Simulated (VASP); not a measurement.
# LaS in VASP: single point with PBEsol

Aim: the single point of LaS with PBEsol.

Program: VASP 6.6.1. These are calculated values, not measurements. Logs are shortened: lines on timing, memory, paths and dates and some standing lists are left out, and cuts for length are marked.

## Step 1: The cell of the first run

The cell holds a slab with vacuum, 6 atoms: a = 4.105 Å, b = 4.105 Å, c = 25.379 Å, α = 90.00°, β = 90.00°, γ = 120.00°.

## Step 2: Single point, PBEsol

Contents of INCAR:

```
SYSTEM = LaS
  PREC = Accurate
  ENCUT = 520
  EDIFF = 1E-6
  ISMEAR = 0
  SIGMA = 0.1
  LREAL = .False.
  LASPH = .True.
  NELM = 80
  ALGO = Normal
  ISIF = 2
  LWAVE = .False.
  LCHARG = .False.
  LDIPOL = .True.
  IDIPOL = 3
  DIPOL = 0.5 0.5 0.502
  GGA = PS
  NBANDS = 34
```

Contents of KPOINTS:

```
Automatic mesh
0
Gamma
  9 9 1
  0 0 0
```

Contents of POSCAR:

```
LaS
1.0
    4.1048285556      0.0000000000      0.0000000000
   -2.0524142778      3.5548858073      0.0000000000
    0.0000000000      0.0000000000     25.3789462023
La S
3 3
Direct
    0.3333333333      0.6666666667      0.3349232837
    0.0000000000      0.0000000000      0.4669846567
    0.6666666667      0.3333333333      0.6095540645
    0.6666666667      0.3333333333      0.4009539702
    0.3333333333      0.6666666667      0.5355460398
    0.0000000000      0.0000000000      0.6612897028
```

Potentials or basis: VASP PAW PBE potentials, release 64 (La, S).

The run is started by

```
$ cat potpaw_PBE.64/La/POTCAR potpaw_PBE.64/S/POTCAR > POTCAR
$ mpirun -np 1 vasp_std > vasp.out
```

OUTCAR:

```text
SYSTEM = LaS
   PREC = Accurate
   ENCUT = 520
   EDIFF = 1E-6
   ISMEAR = 0
   LREAL = .False.
   LASPH = .True.
   NELM = 80
   ISIF = 2
   GGA = PS

 ion  position               nearest neighbor table
   1  0.333  0.667  0.335-   4 2.90   4 2.90   4 2.90
   2  0.000  0.000  0.467-   4 2.90   4 2.90   4 2.90   5 2.94   5 2.94   5 2.94
   3  0.667  0.333  0.610-   6 2.71   6 2.71   6 2.71   5 3.02   5 3.02   5 3.02
   4  0.667  0.333  0.401-   1 2.90   2 2.90   1 2.90   2 2.90   2 2.90   1 2.90
   5  0.333  0.667  0.536-   2 2.94   2 2.94   2 2.94   3 3.02   3 3.02   3 3.02
   6  0.000  0.000  0.661-   3 2.71   3 2.71   3 2.71

  LATTYP: Found a hexagonal cell.
 ALAT       =     4.1048285556
 C/A-ratio  =     6.1827055280

  Lattice vectors:

 A1 = (   4.1048285556,   0.0000000000,   0.0000000000)
 A2 = (  -2.0524142778,   3.5548858073,   0.0000000000)
 A3 = (   0.0000000000,   0.0000000000,  25.3789462023)

Analysis of symmetry for initial positions (statically):
=====================================================================
 Subroutine PRICEL returns:
 Original cell was already a primitive cell.

 Routine SETGRP: Setting up the symmetry group for a
 hexagonal supercell.

 Subroutine GETGRP returns: Found  6 space group operations
 (whereof  6 operations were pure point group operations)
 out of a pool of 24 trial point group operations.

The static configuration has the point symmetry C_3v.

Analysis of symmetry for dynamics (positions and initial velocities):
=====================================================================
 Subroutine PRICEL returns:
 Original cell was already a primitive cell.

 Routine SETGRP: Setting up the symmetry group for a
 hexagonal supercell.

 Subroutine GETGRP returns: Found  6 space group operations
 (whereof  6 operations were pure point group operations)
 out of a pool of 24 trial point group operations.

The dynamic configuration has the point symmetry C_3v.

 Subroutine INISYM returns: Found  6 space group operations
 (whereof  6 operations are pure point group operations),
 and found     1 'primitive' translations

----------------------------------------------------------------------------------------

                                     Primitive cell

  volume of cell :     370.3346

  direct lattice vectors                    reciprocal lattice vectors
     4.104828556  0.000000000  0.000000000     0.243615534  0.140651494  0.000000000
    -2.052414278  3.554885807  0.000000000     0.000000000  0.281302988  0.000000000
     0.000000000  0.000000000 25.378946202     0.000000000  0.000000000  0.039402739

  length of vectors
     4.104828556  4.104828556 25.378946202     0.281302988  0.281302988  0.039402739

  position of ions in fractional coordinates (direct lattice)
     0.333333333  0.666666667  0.334923284
     0.000000000  0.000000000  0.466984657
     0.666666667  0.333333333  0.609554065
     0.666666667  0.333333333  0.400953970
     0.333333333  0.666666667  0.535546040
     0.000000000  0.000000000  0.661289703

  ion indices of the primitive-cell ions
   primitive index   ion index
                 1           1
                 2           2
                 3           3
                 4           4
                 5           5
                 6           6

----------------------------------------------------------------------------------------

 KPOINTS: Automatic mesh

Automatic generation of k-mesh.
 Grid dimensions read from file:
 generate k-points for:    9    9    1

 Generating k-lattice:

  Cartesian coordinates                     Fractional coordinates (reciprocal lattice)
     0.027068393  0.015627944  0.000000000     0.111111111 -0.000000000  0.000000000
     0.000000000  0.031255888  0.000000000     0.000000000  0.111111111  0.000000000
     0.000000000  0.000000000  0.039402739     0.000000000  0.000000000  1.000000000

  Length of vectors
     0.031255888  0.031255888  0.039402739

  Shift w.r.t. Gamma in fractional coordinates (k-lattice)
     0.000000000  0.000000000  0.000000000

 Subroutine IBZKPT returns following result:
 ===========================================

 Found     12 irreducible k-points:

 Following reciprocal coordinates:
            Coordinates               Weight
  0.000000  0.000000  0.000000      1.000000
  0.111111  0.000000  0.000000      6.000000
  0.222222  0.000000  0.000000      6.000000
  0.333333  0.000000  0.000000      6.000000
  0.444444  0.000000  0.000000      6.000000
  0.111111  0.111111  0.000000      6.000000
  0.222222  0.111111  0.000000     12.000000
  0.333333  0.111111  0.000000     12.000000
  0.444444  0.111111  0.000000      6.000000
  0.222222  0.222222  0.000000      6.000000
  0.333333  0.222222  0.000000     12.000000
  0.333333  0.333333  0.000000      2.000000
   k-points           NKPTS =     12   k-points in BZ     NKDIM =     12   number of bands    NBANDS=     34
   number of dos      NEDOS =    301   number of ions     NIONS =      6
   total plane-waves  NPLWV = 196608
   dimension x,y,z NGX =    32 NGY =   32 NGZ =  192
   dimension x,y,z NGXF=    64 NGYF=   64 NGZF=  384
   ions per type =               3   3
   NGX,Y,Z   is equivalent  to a cutoff of  12.96, 12.96, 12.58 a.u.
   NGXF,Y,Z  is equivalent  to a cutoff of  25.92, 25.92, 25.15 a.u.
 SYSTEM =  LaS
   PREC   = accura    normal or accurate (medium, high low for compatibility)
   ISTART =      0    job   : 0-new  1-cont  2-samecut
   ICHARG =      2    charge: 1-file 2-atom 10-const
   ISPIN  =      1    spin polarized calculation?
   LNONCOLLINEAR =      F non collinear calculations
   LSORBIT =      F    spin-orbit coupling
   LASPH  =      T    aspherical Exc in radial PAW
   ENCUT  =  520.0 eV  38.22 Ry    6.18 a.u.   7.63  7.63 47.19*2*pi/ulx,y,z
   NELM   =     80;   NELMIN=  2; NELMDL= -5     # of ELM steps
   EDIFF  = 0.1E-05   stopping-criterion for ELM
   LREAL  =      F    real-space projection
[... 7 lines left out ...]
   TEBEG  =    0.0;   TEEND  =   0.0 temperature during run
   PSTRESS=    0.0 pullay stress
   NELECT =      51.0000    total number of electrons
   NUPDOWN=      -1.0000    fix difference up-down
   EMIN   =  10.00;   EMAX   =-10.00  energy-range for DOS
   EFERMI =   0.00;   METHOD = LEGACY
   ISMEAR =     0;   SIGMA  =   0.10  broadening in eV -4-tet -1-fermi 0-gaus
   EFERMI_NEDOS =   21; number of points for ismear=-14 and -15
   IALGO  =     38    algorithm
   IMIX   =      4    mixing-type and parameters
     AMIX     =   0.40;   BMIX     =  1.00
     AMIX_MAG =   1.60;   BMIX_MAG =  1.00
  volume/ion in A,a.u.               =      61.72       416.52
  Fermi-wavevector in a.u.,A,eV,Ry     =   0.845409  1.597591  9.724304  0.714716
  Thomas-Fermi vector in A             =   1.960592
   LORBIT       =      0    0 simple, 1 ext, 2 COOP (PROOUT), +10 PAW based schemes
   GGA     = PS    functional components
   LHFCALC =     F    Hartree Fock is set to
   AEXX    =    0.0000 exact exchange contribution
   IVDW    =     0    specifies the selected vdW correction
   LEPSILON=     F    determine dielectric tensor
   LRPA    =     F    only Hartree local field effects (RPA)
 non-spin polarized calculation
 Gauss-broadening in eV      SIGMA  =   0.10
  energy-cutoff  :      520.00
  volume of cell :      370.33
 maximum number of plane-waves:     10049
 NGX is ok and might be reduce to    32
   NGX = 15   NGY = 15   NGZ = 95

 dipolmoment           0.000000      0.000000     -0.051635 electrons x Angstroem

 number of electron      51.0000001 magnetization

 dipolmoment           0.000000      0.000000      0.151378 electrons x Angstroem

 Free energy of the ion-electron system (eV)
  ---------------------------------------------------
  ext. energy  EPLUGINS =         0.00000000
  ---------------------------------------------------
  free energy    TOTEN  =       -39.93700279 eV

  energy without entropy =      -39.92592059  energy(sigma->0) =      -39.93146169

 E-fermi :   1.0508     XC(G=0):  -4.8890

 val. band max:        0.9958288919   @ k =   0.3333   0.0000   0.0000
 cond. band min:       1.0877985444   @ k =   0.0000   0.0000   0.0000
 fundamental gap:      0.0919696526
 Fermi energy:         1.0507899032

 k-point     1 :       0.0000    0.0000    0.0000
  band No.  band energies     occupation
      1     -32.4516      2.00000
      2     -32.0169      2.00000
      3     -31.6353      2.00000
      4     -16.7145      2.00000
      5     -16.1413      2.00000
      6     -15.8866      2.00000
[... 26 lines left out ...]
     33       2.2780      0.00000
     34       2.3523      0.00000

 k-point     2 :       0.1111    0.0000    0.0000
  band No.  band energies     occupation
      1     -32.4459      2.00000
      2     -32.0106      2.00000
      3     -31.6284      2.00000
      4     -16.6809      2.00000
      5     -16.1284      2.00000
      6     -15.9615      2.00000
[... 26 lines left out ...]
     33       2.3441      0.00000
     34       2.3775      0.00000

 k-point     3 :       0.2222    0.0000    0.0000
  band No.  band energies     occupation
      1     -32.4316      2.00000
      2     -31.9944      2.00000
      3     -31.6107      2.00000
      4     -16.6135      2.00000
      5     -16.1744      2.00000
      6     -16.0884      2.00000
[... 26 lines left out ...]
     33       2.3811      0.00000
     34       2.4091      0.00000
[... 260 lines left out ...]
 k-point    11 :       0.3333    0.2222    0.0000
  band No.  band energies     occupation
      1     -32.3997      2.00000
      2     -31.9583      2.00000
      3     -31.5711      2.00000
      4     -16.6210      2.00000
      5     -16.3360      2.00000
      6     -16.2055      2.00000
[... 26 lines left out ...]
     33       2.4059      0.00000
     34       2.5217      0.00000

 k-point    12 :       0.3333    0.3333    0.0000
  band No.  band energies     occupation
      1     -32.3969      2.00000
      2     -31.9551      2.00000
      3     -31.5676      2.00000
      4     -16.5707      2.00000
      5     -16.3121      2.00000
      6     -16.2774      2.00000
[... 26 lines left out ...]
     33       2.4043      0.00000
     34       2.4142      0.00000

------------------------ aborting loop because EDIFF is reached ----------------------------------------

 vacuum level on the upper side and lower side of the slab       (xc-potential included)         0.662        -1.170

  FORCE on cell =-STRESS in cart. coord.  units (eV):
  Direction    XX          YY          ZZ          XY          YZ          ZX
  --------------------------------------------------------------------------------------
  -------------------------------------------------------------------------------------
  Total       -0.2531023     -0.2531023     -1.9189627     -0.0000000      0.0000000      0.0000000
  in kB       -1.0949956     -1.0949956     -8.3020023     -0.0000000      0.0000000      0.0000000
  external PRESSURE =      -3.4973312 kB  Pullay stress =       0.0000000 kB

 VOLUME and BASIS-vectors are now :
 -----------------------------------------------------------------------------
  energy-cutoff  :      520.00
  volume of cell :      370.33
      direct lattice vectors                 reciprocal lattice vectors
     4.104828556  0.000000000  0.000000000     0.243615534  0.140651494  0.000000000
    -2.052414278  3.554885807  0.000000000     0.000000000  0.281302988  0.000000000
     0.000000000  0.000000000 25.378946202     0.000000000  0.000000000  0.039402739

 POSITION                                       TOTAL-FORCE (eV/Angst)
 -----------------------------------------------------------------------------------
     -0.00000      2.36992      8.50000         0.000000     -0.000000      0.624518
      0.00000      0.00000     11.85158         0.000000     -0.000000     -0.473427
      2.05241      1.18496     15.46984        -0.000000      0.000000      0.003111
      2.05241      1.18496     10.17579         0.000000     -0.000000     -0.146662
     -0.00000      2.36992     13.59159         0.000000      0.000000      0.003204
      0.00000      0.00000     16.78284         0.000000     -0.000000     -0.010744
 -----------------------------------------------------------------------------------
    total drift:                               -0.000000     -0.000000      0.003541

  FREE ENERGIE OF THE ION-ELECTRON SYSTEM (eV)
  ---------------------------------------------------
  free  energy   TOTEN  =       -39.9370027920 eV

  energy  without entropy=      -39.9259205901  energy(sigma->0) =      -39.93146169

 vacuum level on the upper side and lower side of the slab         5.975         4.104
```

Run time: 19 min. Hardware: 1 thread of Oxide Virtual Turin-like, shared host; peak memory 0.51 GiB.

Results:

| Quantity | Value |
| --- | --- |
| Free energy | -39.9370 eV |
| Largest force | 0.625 eV/Å |
| Band gap on the k mesh | zero (an odd number of electrons rules out a gap without spin polarisation) |

Forces in eV/Å, atoms in the order of the input:
```
La   0.000  0.000  0.625
La   0.000  0.000 -0.473
La   0.000  0.000  0.003
S    0.000  0.000 -0.147
S    0.000  0.000  0.003
S    0.000  0.000 -0.011
```

Caveat: the PAW data sets were made with another functional, which shifts forces and pressure a little; spin-orbit coupling is left out, which moves the levels of the heavy elements.
